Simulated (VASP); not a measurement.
Method: RPBE GGA, VASP's PBE PAW potentials (set 64) (plane waves; VASP).

A VASP calculation is set up with these files.

File KPOINTS:
```
k-points along high-symmetry lines
10
Line-mode
Reciprocal
  0.000000   0.000000   0.000000 ! GAMMA
 -0.000000   0.000000   0.500000 ! X

 -0.000000   0.000000   0.500000 ! X
  0.250000   0.250000   0.250000 ! P

  0.250000   0.250000   0.250000 ! P
  0.000000   0.500000  -0.000000 ! N

  0.000000   0.500000  -0.000000 ! N
  0.000000   0.000000   0.000000 ! GAMMA

  0.000000   0.000000   0.000000 ! GAMMA
  0.500000   0.500000  -0.500000 ! M

  0.500000   0.500000  -0.500000 ! M
  0.357770   0.642230  -0.357770 ! S

 -0.357770   0.357770   0.357770 ! S_0
  0.000000   0.000000   0.000000 ! GAMMA

 -0.000000   0.000000   0.500000 ! X
 -0.215539   0.215539   0.500000 ! R

  0.500000   0.500000  -0.215539 ! G
  0.500000   0.500000  -0.500000 ! M
```

### INCAR
```
# general
SYSTEM  = In
PREC    = Accurate
ENCUT   = 520
LREAL   = .False.
LASPH   = .True.
ICHARG  = 11

# electronic loop
EDIFF   = 1E-7
NELM    = 100
ALGO    = Normal
LMAXMIX = 4

# smearing
ISMEAR  = 0
SIGMA   = 0.05

# functional
GGA     = RP

# output
LWAVE   = .False.
LCHARG  = .False.
LORBIT  = 11
```

File POSCAR:
```
In
1
   -1.6687433312     1.6687433312     2.5727133856
    1.6687433312    -1.6687433312     2.5727133856
    1.6687433312     1.6687433312    -2.5727133856
In
1
Direct
  0.0000000000   0.0000000000   0.0000000000
```

POTCAR, in this order: In_d (PBE.64 set). Program: vasp_std. Read from the step before: CHGCAR.

Output

OUTCAR:
```
 ion  position               nearest neighbor table
   1  0.000  0.000  0.000-
  LATTYP: Found a body centered tetragonal cell.
 ALAT       =     3.3374866624
 C/A-ratio  =     1.5417070663
 Subroutine PRICEL returns:
 Original cell was already a primitive cell.
 Subroutine GETGRP returns: Found 16 space group operations
The static configuration has the point symmetry D_4h.
The dynamic configuration has the point symmetry D_4h.
 Subroutine INISYM returns: Found 16 space group operations
   k-points           NKPTS =     90   k-points in BZ     NKDIM =     90   number of bands    NBANDS=     10
   number of dos      NEDOS =    301   number of ions     NIONS =      1
   total plane-waves  NPLWV =  21952
   dimension x,y,z NGX =    28 NGY =   28 NGZ =   28
   dimension x,y,z NGXF=    56 NGYF=   56 NGZF=   56
   ions per type =               1
   PREC   = accura    normal or accurate (medium, high low for compatibility)
   ISTART =      0    job   : 0-new  1-cont  2-samecut
   ICHARG =     11    charge: 1-file 2-atom 10-const
   ISPIN  =      1    spin polarized calculation?
   LNONCOLLINEAR =      F non collinear calculations
   LSORBIT =      F    spin-orbit coupling
   INIWAV =      1    electr: 0-lowe 1-rand  2-diag
   ENCUT  =  520.0 eV  38.22 Ry    6.18 a.u.   6.49  6.49  6.49*2*pi/ulx,y,z
   NELM   =    100;   NELMIN=  2; NELMDL= -5     # of ELM steps
   EDIFF  = 0.1E-06   stopping-criterion for ELM
   LREAL  =      F    real-space projection
   NLSPLINE    = F    spline interpolate recip. space projectors
   LMAXMIX     =    4 max onsite mixed and CHGCAR
   VOSKOWN=      0    Vosko Wilk Nusair interpolation
   EDIFFG = 0.1E-05   stopping-criterion for IOM
   NSW    =      0    number of steps for IOM
   NBLOCK =      1;   KBLOCK =      1    inner block; outer block
   IBRION =     -1    ionic relax: 0-MD 1-quasi-New 2-CG
   NFREE  =      0    steps in history (QN), initial steepest desc. (CG)
   ISIF   =      2    stress and relaxation
   ISYM   =      2    0-nonsym 1-usesym 2-fastsym
   TEIN   =    0.0    initial temperature
   TEBEG  =    0.0;   TEEND  =   0.0 temperature during run
   SMASS  =  -3.00    Nose mass-parameter (am)
   PSTRESS=    0.0 pullay stress
   NELECT =      13.0000    total number of electrons
   EFERMI =   0.00;   METHOD = LEGACY
   ISMEAR =     0;   SIGMA  =   0.05  broadening in eV -4-tet -1-fermi 0-gaus
   IALGO  =     38    algorithm
   LDIAG  =      T    sub-space diagonalisation (order eigenvalues)
   IMIX   =      4    mixing-type and parameters
     AMIX     =   0.40;   BMIX     =  1.00
     AMIX_MAG =   1.60;   BMIX_MAG =  1.00
     AMIN     =   0.10
   GGA     = RP    functional components
   VOSKOWN =     0    Vosko Wilk Nusair interpolation
   LHFCALC =     F    Hartree Fock is set to
   LHFONE  =     F    Hartree Fock one center treatment
   AEXX    =    0.0000 exact exchange contribution
   IVDW    =     0    specifies the selected vdW correction
   LEPSILON=     F    determine dielectric tensor
   LRPA    =     F    only Hartree local field effects (RPA)
  energy-cutoff  :      520.00
  volume of cell :       28.66
      direct lattice vectors                 reciprocal lattice vectors
    -1.668743331  1.668743331  2.572713386     0.000000000  0.299626666  0.194347339
     1.668743331 -1.668743331  2.572713386     0.299626666  0.000000000  0.194347339
     1.668743331  1.668743331 -2.572713386     0.299626666  0.299626666  0.000000000
 k-point     1 :   0.0000 0.0000 0.0000  plane waves:     773
 k-point     2 :   0.0000 0.0000 0.0556  plane waves:     775
 k-point     3 :   0.0000 0.0000 0.1111  plane waves:     769
 k-point     4 :   0.0000 0.0000 0.1667  plane waves:     773
 k-point     5 :   0.0000 0.0000 0.2222  plane waves:     773
 k-point     6 :   0.0000 0.0000 0.2778  plane waves:     775
 k-point     7 :   0.0000 0.0000 0.3333  plane waves:     769
 k-point     8 :   0.0000 0.0000 0.3889  plane waves:     772
 k-point     9 :   0.0000 0.0000 0.4444  plane waves:     772
 k-point    10 :   0.0000 0.0000 0.5000  plane waves:     768
...
```

### OSZICAR
```
       N       E                     dE             d eps       ncg     rms          rms(c)
DAV:   1     0.723498239756E+02    0.72350E+02   -0.65752E+03  1806   0.160E+03
DAV:   2     0.124318993420E+01   -0.71107E+02   -0.70151E+02  1822   0.288E+02
DAV:   3    -0.162503703600E+01   -0.28682E+01   -0.28576E+01  2200   0.662E+01
DAV:   4    -0.168402681198E+01   -0.58990E-01   -0.58974E-01  2326   0.951E+00
DAV:   5    -0.168635198888E+01   -0.23252E-02   -0.23248E-02  2178   0.149E+00
DAV:   6    -0.168655220803E+01   -0.20022E-03   -0.20022E-03  2586   0.346E-01
DAV:   7    -0.168655518884E+01   -0.29808E-05   -0.29805E-05  2212   0.336E-02
DAV:   8    -0.168655520946E+01   -0.20627E-07   -0.20523E-07  1876   0.409E-03
   1 F= -.16865552E+01 E0= -.16863354E+01  d E =-.439587E-03
```

OUTCAR:
```
 val. band max:        5.7911929066   @ k =   0.1667   0.1667   0.3333

 cond. band min:       5.8599546023   @ k =   0.5000   0.5000  -0.2788



 k-point     1 :       0.0000    0.0000    0.0000
  band No.  band energies     occupation
      1      -8.0069      2.00000
      2      -7.9105      2.00000
      3      -7.9105      2.00000
      4      -7.8644      2.00000
      5      -7.7651      2.00000
      6      -2.2600      2.00000
      7      16.4585      0.00000
      8      16.4585      0.00000
      9      16.6000      0.00000
     10      18.0044      0.00000

 k-point     2 :       0.0000    0.0000    0.0556
  band No.  band energies     occupation
      1      -7.9959      2.00000
      2      -7.9160      2.00000
      3      -7.9046      2.00000
      4      -7.8612      2.00000
      5      -7.7697      2.00000
      6      -2.1714      2.00000
      7      15.8790      0.00000
      8      16.0600      0.00000
      9      16.0975      0.00000
     10      17.4875      0.00000

 k-point     3 :       0.0000    0.0000    0.1111
  band No.  band energies     occupation
      1      -7.9639      2.00000
      2      -7.9318      2.00000
      3      -7.8874      2.00000
      4      -7.8539      2.00000
      5      -7.7817      2.00000
      6      -1.9046      2.00000
      7      14.7703      0.00000
      8      15.0100      0.00000
      9      15.2787      0.00000
     10      16.6335      0.00000

 k-point     4 :       0.0000    0.0000    0.1667
  band No.  band energies     occupation
      1      -7.9561      2.00000
      2      -7.9141      2.00000
      3      -7.8606      2.00000
      4      -7.8540      2.00000
      5      -7.7911      2.00000
      6      -1.4577      2.00000
      7      13.6234      0.00000
      8      13.9194      0.00000
      9      14.2989      0.00000
     10      15.8325      0.00000

 k-point     5 :       0.0000    0.0000    0.2222
  band No.  band energies     occupation
...
```

The density is held fixed in this step, so its total energy and stress have no physical meaning. Unless said otherwise, spin-orbit coupling is left out, though it shifts the bands of the heavy elements here.

In is a metal here: the "val. band max" and "cond. band min" in the log are only the filled and empty levels nearest the Fermi level among the sampled k-points, and the space between them is no band gap.

The crystal is In in the bct structure. It was relaxed first, which changed the volume by +10 %.
